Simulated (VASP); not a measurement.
A convergence study with VASP on HgS (zinc blende): one setting is varied, all else stays as given below, so the limit is that of these other settings. The cell's lengths are 1 % over those of the tabulated start and one atom is moved, so it is off equilibrium.

```xyz
2
Lattice="0.0000 2.9543 2.9543 2.9543 0.0000 2.9543 2.9543 2.9543 0.0000" Properties=species:S:1:pos:R:3 pbc="T T T"
Hg     0.0000     0.0000     0.0000
S      1.5377     1.4771     1.4771
```

Level of theory: PBE GGA, VASP's PBE PAW potentials (set 64) (plane waves; VASP). The tightest run used: 1000 eV cut-off, 9×9×9 Γ-centred mesh, Gaussian smearing of 0.050 eV, potentials Hg S.

Unless said otherwise, spin-orbit coupling is left out, though it shifts the bands of the heavy elements here. Gaps are read on the run's mesh, which can miss a band edge.

Task: The settings run are ENCUT = 150; ENCUT = 200; ENCUT = 250; ENCUT = 300; ENCUT = 350; ENCUT = 400; ENCUT = 450; ENCUT = 500; ENCUT = 550; ENCUT = 600; ENCUT = 650; ENCUT = 700; ENCUT = 750; ENCUT = 800; ENCUT = 850; ENCUT = 1000. From which on does the energy per atom stay within 0.002 eV/atom of the tightest run?

Result: From ENCUT = 350 on: it is off by 0.0015 there and by no more than 0.002 in any finer run, while ENCUT = 300 is off by 0.0032.
| setting | E (eV/atom) | pressure (GPa) | gap on the mesh (eV) | plane waves | difference judged (eV/atom) |
|---|---|---|---|---|---|
| ENCUT = 150 | -1.2321 | -110.35 | 0.033 | 221 | 1.0330 |
| ENCUT = 200 | -2.1979 | -10.76 | 0.020 | 338 | 0.0671 |
| ENCUT = 250 | -2.2591 | 1.95 | 0.017 | 483 | 0.0060 |
| ENCUT = 300 | -2.2619 | 2.26 | 0.017 | 620 | 0.0032 |
| ENCUT = 350 | -2.2635 | 2.42 | 0.017 | 779 | 0.0015 |
| ENCUT = 400 | -2.2649 | 2.70 | 0.017 | 954 | 0.0002 |
| ENCUT = 450 | -2.2650 | 2.74 | 0.017 | 1139 | 0.0000 |
| ENCUT = 500 | -2.2649 | 2.70 | 0.017 | 1363 | 0.0001 |
| ENCUT = 550 | -2.2649 | 2.71 | 0.017 | 1528 | 0.0001 |
| ENCUT = 600 | -2.2651 | 2.75 | 0.017 | 1759 | 0.0000 |
| ENCUT = 650 | -2.2651 | 2.76 | 0.017 | 1964 | 0.0001 |
| ENCUT = 700 | -2.2651 | 2.76 | 0.017 | 2185 | 0.0001 |
| ENCUT = 750 | -2.2651 | 2.75 | 0.017 | 2424 | 0.0000 |
| ENCUT = 800 | -2.2651 | 2.75 | 0.017 | 2685 | 0.0001 |
| ENCUT = 850 | -2.2651 | 2.75 | 0.017 | 2913 | 0.0000 |
| ENCUT = 1000 | -2.2651 | 2.76 | 0.017 | 3719 | 0.0000 |

Left out are rungs that failed or repeat a setting and relaxations that didn't move; long series are thinned to 24 rows.

The compound is HgS in the zinc blende structure, metacinnabar; cinnabar is the stable form. The cell was not relaxed at this level, it is distorted from the ideal structure.
